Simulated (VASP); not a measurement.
# Al2Pt with PBEsol: from relaxation to properties

What structure does Al2Pt take at this level, and what are its properties? The steps: full relaxation (PBEsol), single point with fields (PBEsol), band structure (PBEsol), total and projected DOS (PBEsol), electric field gradients (PBEsol), vibrations at Γ (PBEsol) and total energy, forces and stress (PBEsol), changed input. The start is a cell from a database of measured crystal structures.

Program: VASP 6.6.1. Level of theory: PBEsol; plane waves and PAW (Al, Pt). Results are calculated unless marked as measured.

The database entry behind the starting cell differs from later determinations by our own check (0.1 to 0.3 % short, probably kX units), so it need not match the best structure at ambient conditions.

## (1) The starting structure

Before any relaxation, the start is as follows. It takes space group Fm-3m (No. 225, cubic). The conventional cell has a = 5.910 Å, b = 5.910 Å, c = 5.910 Å, α = 90.00°, β = 90.00°, γ = 90.00°. Nearest to Al lie 4 Pt at 2.56 Å. Nearest to Pt lie 8 Al at 2.56 Å. Farther neighbours are not listed.

Structure file:

```xyz
3
Lattice="0.0000 2.9550 2.9550 2.9550 0.0000 2.9550 2.9550 2.9550 0.0000" Properties=species:S:1:pos:R:3 pbc="T T T"
Al    1.4775    1.4775    1.4775
Al    4.4325    4.4325    4.4325
Pt    0.0000    0.0000    0.0000
```

## (2) Full relaxation (PBEsol)

Properties are meant for the cell that this level of theory prefers, so cell and atoms are relaxed first (ISIF = 3) until forces and stress are small; EDIFFG sets the threshold. PBEsol restores the gradient expansion of exchange and is tuned for the cells of solids.

Contents of INCAR:

```
SYSTEM = Al2Pt
PREC = Accurate
ENCUT = 400
EDIFF = 1E-06
NELM = 100
ISMEAR = 1
SIGMA = 0.2
LREAL = .FALSE.
ALGO = Normal
GGA = PS
NBANDS = 14
LASPH = .TRUE.
LORBIT = 11
LWAVE = .FALSE.
LCHARG = .FALSE.
KPAR = 2
IBRION = 2
NSW = 60
ISIF = 3
EDIFFG = -0.01
```

Contents of POSCAR:

```
Al2Pt
1.0
    0.0000000000      2.9550000000      2.9550000000
    2.9550000000      0.0000000000      2.9550000000
    2.9550000000      2.9550000000      0.0000000000
Al Pt
2 1
Direct
    0.2500000000      0.2500000000      0.2500000000
    0.7500000000      0.7500000000      0.7500000000
    0.0000000000      0.0000000000      0.0000000000
```

Contents of KPOINTS:

```
Automatic mesh
0
Gamma
7 7 7
0 0 0
```

PAW data sets: Al and Pt (PBE family, release 64).

Launch:

```sh
$ mpirun -np 2 vasp_std
```

What it wrote:

```text
[banner, memory and clock lines left out]
running    2 mpi-ranks, on    1 nodes
 distrk:  each k-point on    1 cores,    2 groups
 distr:  one band on    1 cores,    1 groups

 POSCAR found type information on POSCAR AlPt
 POSCAR found :  2 types and       3 ions
|                                                                             |
|               ----> ADVICE to this user running VASP <----                  |
|                                                                             |
|     You enforced a specific xc type in the INCAR file but a different       |
|     [... a line on the potential file left out ...]
|     I HOPE YOU KNOW WHAT YOU ARE DOING!                                     |
|                                                                             |

 LDA part: xc-table for (Slater+PW92), standard interpolation
 POSCAR, INCAR and KPOINTS ok, starting setup
 FFT: planning ... GRIDC
 FFT: planning ... GRID_SOFT
 FFT: planning ... GRID
 WAVECAR not read
 entering main loop
       N       E                     dE             d eps       ncg     rms          rms(c)
DAV:   1     0.368474311517E+02    0.36847E+02   -0.57004E+03   576   0.776E+02
DAV:   2    -0.170635715313E+02   -0.53911E+02   -0.48633E+02   670   0.152E+02
DAV:   3    -0.184051313530E+02   -0.13416E+01   -0.13360E+01   722   0.231E+01
DAV:   4    -0.184145801542E+02   -0.94488E-02   -0.94478E-02   662   0.237E+00
DAV:   5    -0.184147350033E+02   -0.15485E-03   -0.15485E-03   730   0.310E-01    0.887E+00
DAV:   6    -0.178878485943E+02    0.52689E+00   -0.22883E+00   620   0.139E+01    0.219E+00
DAV:   7    -0.177930533648E+02    0.94795E-01   -0.17783E-01   584   0.404E+00    0.165E+00
DAV:   8    -0.177549777303E+02    0.38076E-01   -0.33093E-02   686   0.151E+00    0.263E-01
DAV:   9    -0.177547507233E+02    0.22701E-03   -0.16036E-03   668   0.347E-01    0.167E-01
DAV:  10    -0.177548039272E+02   -0.53204E-04   -0.19684E-04   658   0.113E-01    0.192E-02
DAV:  11    -0.177547994492E+02    0.44780E-05   -0.15185E-05   716   0.380E-02    0.814E-03
DAV:  12    -0.177547995441E+02   -0.94931E-07   -0.14421E-06   484   0.824E-03
   1 F= -.17754800E+02 E0= -.17752109E+02  d E =-.177548E+02
 curvature:   0.00 expect dE= 0.000E+00 dE for cont linesearch  0.000E+00
 trial: gam= 0.00000 g(F)=  0.196E-45 g(S)=  0.468E-02 ort = 0.000E+00 (trialstep = 0.100E+01)
 search vector abs. value=  0.468E-02
 bond charge predicted
       N       E                     dE             d eps       ncg     rms          rms(c)
DAV:   1    -0.177904491505E+02   -0.35650E-01   -0.46706E-01   608   0.648E+00    0.122E+00
DAV:   2    -0.177570890409E+02    0.33360E-01   -0.15994E-01   626   0.391E+00    0.334E-01
DAV:   3    -0.177548117389E+02    0.22773E-02   -0.75935E-03   620   0.862E-01    0.925E-02
DAV:   4    -0.177545778579E+02    0.23388E-03   -0.76997E-04   626   0.146E-01    0.339E-02
DAV:   5    -0.177545760446E+02    0.18133E-05   -0.97148E-05   662   0.949E-02    0.219E-02
DAV:   6    -0.177545792580E+02   -0.32134E-05   -0.18314E-05   590   0.346E-02    0.266E-03
DAV:   7    -0.177545791262E+02    0.13185E-06   -0.48079E-07   330   0.637E-03
   2 F= -.17754579E+02 E0= -.17751795E+02  d E =0.220418E-03
 trial-energy change:    0.000220  1 .order    0.000340   -0.004681    0.005361
 step:   0.4840(harm=  0.4662)  dis= 0.00000  next Energy=   -17.755946 (dE=-0.115E-02)
 bond charge predicted
       N       E                     dE             d eps       ncg     rms          rms(c)
DAV:   1    -0.177654832646E+02   -0.10904E-01   -0.12429E-01   608   0.334E+00    0.606E-01
DAV:   2    -0.177565960090E+02    0.88873E-02   -0.41933E-02   620   0.201E+00    0.167E-01
DAV:   3    -0.177560322611E+02    0.56375E-03   -0.18849E-03   608   0.427E-01    0.544E-02
DAV:   4    -0.177559629762E+02    0.69285E-04   -0.19196E-04   614   0.716E-02    0.185E-02
DAV:   5    -0.177559622384E+02    0.73780E-06   -0.24546E-05   674   0.475E-02    0.116E-02
DAV:   6    -0.177559616807E+02    0.55770E-06   -0.41565E-06   566   0.173E-02
   3 F= -.17755962E+02 E0= -.17753225E+02  d E =-.116214E-02
 curvature:  -0.23 expect dE=-0.683E-07 dE for cont linesearch -0.683E-07
 trial: gam= 0.00000 g(F)=  0.442E-45 g(S)=  0.293E-06 ort =-0.371E-04 (trialstep = 0.897E+00)
 search vector abs. value=  0.294E-06
 reached required accuracy - stopping structural energy minimisation
```

Wall time 9 s (2 MPI ranks of Intel Xeon Platinum 8488C (Sapphire Rapids), shared host); peak memory 0.3 GiB; 15 s of CPU time.

The logs omit lines about the potential files and the build; timing stands in the text.

Parts of OUTCAR (step 2):

```text
ion  position               nearest neighbor table
   1  0.250  0.250  0.250-   3 2.56   3 2.56   3 2.56   3 2.56   2 2.96   2 2.96   2 2.96   2 2.96
                             2 2.96   2 2.96
   2  0.750  0.750  0.750-   3 2.56   3 2.56   3 2.56   3 2.56   1 2.96   1 2.96   1 2.96   1 2.96
                             1 2.96   1 2.96
   3  0.000  0.000  0.000-   2 2.56   2 2.56   2 2.56   1 2.56   2 2.56   1 2.56   1 2.56   1 2.56

  LATTYP: Found a face centered cubic cell.
 ALAT       =     5.9100000000

 Subroutine GETGRP returns: Found 48 space group operations
 (whereof 48 operations were pure point group operations)

The static configuration has the point symmetry O_h .

 Found     20 irreducible k-points:

   k-points           NKPTS =     20   k-points in BZ     NKDIM =     20   number of bands    NBANDS=     14

   dimension x,y,z NGX =    28 NGY =   28 NGZ =   28
   dimension x,y,z NGXF=    56 NGYF=   56 NGZF=   56

   ENCUT  =  400.0 eV  29.40 Ry    5.42 a.u.   6.81  6.81  6.81*2*pi/ulx,y,z

   NELECT =      16.0000    total number of electrons

 k-points in reciprocal lattice and weights: Automatic mesh
   0.00000000  0.00000000  0.00000000       0.003
   0.14285714  0.00000000  0.00000000       0.023
   0.28571429  0.00000000  0.00000000       0.023
   0.42857143  0.00000000  0.00000000       0.023
   0.14285714  0.14285714  0.00000000       0.017
   0.28571429  0.14285714  0.00000000       0.070
   0.42857143  0.14285714  0.00000000       0.070
  -0.42857143  0.14285714  0.00000000       0.070
  -0.28571429  0.14285714  0.00000000       0.070
[...]
-0.42857143  0.42857143  0.14285714       0.070
  -0.28571429  0.42857143  0.14285714       0.070

 average (electrostatic) potential at core
       1 -72.0412       2 -72.0412       3 -66.4250

 E-fermi :   7.8501

 k-point     1 :       0.0000    0.0000    0.0000
  band No.  band energies     occupation
    ...
      2       2.7756      2.00000
      3       2.7756      2.00000
      4       2.7756      2.00000
      5       4.1368      2.00000
      6       4.1368      2.00000
      7      10.9248     -0.00000
      8      11.6756     -0.00000
      9      11.6756     -0.00000
     10      11.6756     -0.00000
     11      13.3423      0.00000
    ...

 k-point     2 :       0.1429    0.0000    0.0000
  band No.  band energies     occupation
    ...
      2       2.6178      2.00000
      3       2.8655      2.00000
      4       2.8655      2.00000
      5       4.1097      2.00000
      6       4.1097      2.00000
      7       9.1406     -0.00000
      8      11.0094     -0.00000
      9      11.0094     -0.00000
     10      11.3061     -0.00000
     11      13.7274      0.00000
    ...

 k-point     3 :       0.2857    0.0000    0.0000
  band No.  band energies     occupation
    ...
      3       3.0291      2.00000
      4       3.0291      2.00000
      5       4.1444      2.00000
      6       4.1444      2.00000
      7       6.3228      2.00000
      8       9.8742     -0.00000
      9       9.8742     -0.00000
     10      11.7263     -0.00000
     11      13.2620      0.00000
     12      13.2895      0.00000
    ...

  Total        0.0024661      0.0024661      0.0024661      0.0000000     -0.0000000     -0.0000000
  in kB        0.0771233      0.0771233      0.0771233      0.0000000     -0.0000000     -0.0000000
  external PRESSURE =       0.0771233 kB  Pullay stress =       0.0000000 kB

  energy-cutoff  :      400.00
  volume of cell :       51.23
      direct lattice vectors                 reciprocal lattice vectors
     0.000000000  2.947835827  2.947835827    -0.169615959  0.169615959  0.169615959
     2.947835827  0.000000000  2.947835827     0.169615959 -0.169615959  0.169615959
     2.947835827  2.947835827  0.000000000     0.169615959  0.169615959 -0.169615959

 POSITION                                       TOTAL-FORCE (eV/Angst)
 -----------------------------------------------------------------------------------
      1.47392      1.47392      1.47392         0.000000      0.000000     -0.000000
      4.42175      4.42175      4.42175        -0.000000     -0.000000      0.000000
      0.00000      0.00000      0.00000        -0.000000     -0.000000     -0.000000
 -----------------------------------------------------------------------------------
    total drift:                               -0.000000     -0.000000      0.000000

  FREE ENERGIE OF THE ION-ELECTRON SYSTEM (eV)
  ---------------------------------------------------
  free  energy   TOTEN  =       -17.7559616807 eV

  energy  without entropy=      -17.7477507634  energy(sigma->0) =      -17.75322471

 reached required accuracy - stopping structural energy minimisation

 total charge
# of ion       s       p       d       tot
------------------------------------------
    1        0.401   0.365   0.000   0.766
    2        0.401   0.365   0.000   0.766
    3        0.835   0.728   8.165   9.728
--------------------------------------------------
tot          1.636   1.459   8.165  11.260

[... 3 further parts left out ...]
```

CONTCAR:

```
Al2Pt
   1.00000000000000
     0.0000000000000000    2.9478358274797105    2.9478358274797105
     2.9478358274797105    0.0000000000000000    2.9478358274797105
     2.9478358274797105    2.9478358274797105    0.0000000000000000
  Al              Pt
     2     1
Direct
     0.2500000000000000    0.2500000000000000    0.2500000000000000
     0.7500000000000000    0.7500000000000000    0.7500000000000000
     0.0000000000000000    0.0000000000000000    0.0000000000000000
```

The k-mesh is coarse for a metal. The PAW data sets were made with PBE, which is usual practice but a small mismatch for other functionals. The run keeps the 48 symmetry operations of its start, so it cannot find a distortion of lower symmetry.

Step by step:

| step | energy less that of the first step (eV) | largest force (eV/Å) | pressure (GPa) | volume (Å³) |
| --- | --- | --- | --- | --- |
| 1 | 0.0000 | 0.0000 | -0.97 | 51.61 |
| 2 | 0.0002 | 0.0000 | 1.12 | 50.83 |
| 3 | -0.0012 | 0.0000 | 0.01 | 51.23 |

| conventional cell, symmetrised | before | after | change |
| --- | --- | --- | --- |
| a (Å) | 5.910 | 5.896 | -0.2 % |
| b (Å) | 5.910 | 5.896 | -0.2 % |
| c (Å) | 5.910 | 5.896 | -0.2 % |
| volume (Å³/atom) | 17.20 | 17.08 | -0.7 % |

Final coordinates:

```
Al Pt
1.0
     0.00000    2.94784    2.94784
     2.94784    0.00000    2.94784
     2.94784    2.94784    0.00000
Al Pt
2 1
Direct
  0.25000 0.25000 0.25000
  0.75000 0.75000 0.75000
  0.00000 0.00000 0.00000
```

Numbers from this step:

* electrons: 16
* bands: 14
* irreducible k-points: 20
* symmetry operations: 48
* free energy (TOTEN): -17.76 eV
* energy at zero smearing: -17.75 eV
* Fermi energy: 7.850 eV
* pressure: 0.007712 GPa
* metallic: yes
* SCF cycles over all ionic steps: 25

It ends with forces that vanish by symmetry and a pressure of 0.01 GPa. The volume lies -0.7 % from that of the database's start, which holds the thermal and zero-point expansion of its experiment.

(Continued in part 2 of 4.)

[Lines on the potential files, build, host, timing and source positions are cut from VASP's logs without a mark.]

[Logs are printed without paths, hosts, clocks, repeated set-up lines and the standing remarks that a program may print on its own settings, such as how far it seeks lower states.]

[Hosts, paths, dates, database ids (printed as entryN), source tags and the programs' standing remarks are cut or masked in the printed files.]

[A measured line is paired with the nearest computed mode of its activity, which favours agreement.]

[In band tables of VASP the shares of atoms and orbitals are scaled to a sum of 1 inside the atoms' spheres.]
